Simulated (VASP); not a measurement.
Given:

```
CELL_PARAMETERS angstrom
      0.00000     2.18970     2.18970
      2.20065     0.00000     2.18970
      2.20065     2.18970     0.00000
ATOMIC_POSITIONS crystal
  Si 0.00000 0.00000 0.00000
  C  0.25000 0.25000 0.25000
```

Computed with PBE GGA, VASP's PBE PAW potentials (set 64) (plane waves; VASP). Run with 600 eV cut-off, 10×10×10 Γ-centred mesh, Gaussian smearing of 0.050 eV, potentials Si C.

**Question.** Give the stress tensor in GPa (positive for a compressed cell).

**Answer.** 
```
-2.05   0.00   0.00
 0.00  -0.76   0.00
 0.00   0.00  -0.76
```
The pressure is its mean diagonal, -1.19 GPa.

The compound is SiC in the zinc blende structure. This cell was strained or had an atom moved on purpose.
